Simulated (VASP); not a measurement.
Output of a VASP run:

### OSZICAR
```
       N       E                     dE             d eps       ncg     rms          rms(c)
DAV:   1     0.433373701785E+03    0.43337E+03   -0.20390E+04  3088   0.124E+03
DAV:   2    -0.131857296893E+02   -0.44656E+03   -0.42260E+03  2892   0.397E+02
DAV:   3    -0.384285231407E+02   -0.25243E+02   -0.24307E+02  2933   0.108E+02
DAV:   4    -0.388487563715E+02   -0.42023E+00   -0.41902E+00  3001   0.139E+01
DAV:   5    -0.388553252977E+02   -0.65689E-02   -0.65686E-02  2955   0.180E+00    0.249E+01
DAV:   6    -0.369307543462E+02    0.19246E+01   -0.30538E+01  2918   0.504E+01    0.171E+01
DAV:   7    -0.361404819313E+02    0.79027E+00   -0.22647E+01  3308   0.353E+01    0.874E+00
DAV:   8    -0.354220703085E+02    0.71841E+00   -0.12781E+00  3033   0.106E+01    0.281E+00
DAV:   9    -0.354029782879E+02    0.19092E-01   -0.29032E-01  2893   0.331E+00    0.213E+00
DAV:  10    -0.354210539316E+02   -0.18076E-01   -0.29591E-02  2923   0.128E+00    0.172E+00
DAV:  11    -0.354363849498E+02   -0.15331E-01   -0.34043E-02  2913   0.147E+00    0.862E-01
DAV:  12    -0.354381478247E+02   -0.17629E-02   -0.15995E-02  2939   0.946E-01    0.395E-01
DAV:  13    -0.354381427169E+02    0.51079E-05   -0.11177E-03  2848   0.271E-01    0.179E-01
DAV:  14    -0.354382343564E+02   -0.91639E-04   -0.12134E-04  2926   0.812E-02    0.565E-02
DAV:  15    -0.354382354631E+02   -0.11067E-05   -0.46384E-05  2996   0.502E-02    0.140E-02
DAV:  16    -0.354382381205E+02   -0.26574E-05   -0.66880E-06  2480   0.230E-02    0.472E-03
DAV:  17    -0.354382388095E+02   -0.68898E-06   -0.49974E-07  1457   0.580E-03
   1 F= -.35438239E+02 E0= -.35329287E+02  d E =-.217905E+00  mag=     9.5425
```

File OUTCAR:
```
------------------------ aborting loop because EDIFF is reached ----------------------------------------
  FORCE on cell =-STRESS in cart. coord.  units (eV):
  Direction    XX          YY          ZZ          XY          YZ          ZX
  --------------------------------------------------------------------------------------
  Total       -3.4085055     -3.4085055     -3.4085055      0.0000000     -0.0000000      0.0000000
  in kB      -96.9746270    -96.9746270    -96.9746270      0.0000000     -0.0000000      0.0000000
  external PRESSURE =     -96.9746270 kB  Pullay stress =       0.0000000 kB
  volume of cell :       56.31
      direct lattice vectors                 reciprocal lattice vectors
     3.833000000  0.000000000  0.000000000     0.260892252  0.000000000  0.000000000
     0.000000000  3.833000000  0.000000000     0.000000000  0.260892252  0.000000000
     0.000000000  0.000000000  3.833000000     0.000000000  0.000000000  0.260892252
 POSITION                                       TOTAL-FORCE (eV/Angst)
 -----------------------------------------------------------------------------------
      0.00000      0.00000      0.00000         0.000000      0.000000      0.000000
      0.00000      1.91650      1.91650         0.000000      0.000000      0.000000
      1.91650      0.00000      1.91650         0.000000      0.000000      0.000000
      1.91650      1.91650      0.00000         0.000000      0.000000      0.000000
 -----------------------------------------------------------------------------------
    total drift:                                0.000000     -0.000000     -0.000000
  FREE ENERGIE OF THE ION-ELECTRON SYSTEM (eV)
  ---------------------------------------------------
  free  energy   TOTEN  =       -35.4382388095 eV

  energy  without entropy=      -35.2203342688  energy(sigma->0) =      -35.32928654

 total charge

# of ion       s       p       d       tot
------------------------------------------
    1        0.750   0.679   7.957   9.386
    2        0.331   6.271   4.987  11.590
    3        0.331   6.271   4.987  11.590
    4        0.331   6.271   4.987  11.590
--------------------------------------------------
tot          1.744  19.492  22.919  44.156

 magnetization (x)

# of ion       s       p       d       tot
------------------------------------------
    1       -0.050  -0.076   0.249   0.122
    2        0.001   0.006   3.036   3.043
    3        0.001   0.006   3.036   3.043
    4        0.001   0.006   3.036   3.043
--------------------------------------------------
tot         -0.048  -0.058   9.357   9.251
```
(Selected blocks of OUTCAR.)

POSCAR:
```
Mn3Pt
1
    3.8330000000     0.0000000000     0.0000000000
    0.0000000000     3.8330000000     0.0000000000
    0.0000000000     0.0000000000     3.8330000000
Pt Mn
1 3
Direct
  0.0000000000   0.0000000000   0.0000000000
  0.0000000000   0.5000000000   0.5000000000
  0.5000000000   0.0000000000   0.5000000000
  0.5000000000   0.5000000000   0.0000000000
```

**Question.** Write an INCAR and KPOINTS that could have produced this output.

**Answer.** One answer among several that fit: the input of the run itself, PBEsol GGA, plane waves, VASP's PBE PAW potentials (set 64).

### INCAR
```
SYSTEM = Mn3Pt
PREC = Accurate; ENCUT = 300; LREAL = .FALSE.
LASPH = .TRUE.
EDIFF = 1E-6; NELM = 100; ALGO = Normal
LMAXMIX = 6
ISMEAR = -1; SIGMA = 0.1
GGA = PS
MAGMOM = 0.0 4.0 4.0 4.0
ISPIN = 2
ISIF = 2
LWAVE = .FALSE.; LCHARG = .FALSE.; LORBIT = 11
```

### KPOINTS
```
Automatic mesh
0
Gamma
7 7 7
0 0 0
```

POTCAR, in this order: Pt Mn_pv (PBE.64 set). Program: vasp_std.

At this cut-off the stress carries a Pulay error, which pulls relaxed volumes low. The moments were started parallel, and other spin orders were not tried in this run.

The structure comes from a measured Mn3Pt entry of the Crystallography Open Database, whose conditions weren't checked. The cell was not relaxed at this level. The run is one of a series of settings (GGA = PS against the base run), some of them coarse on purpose.
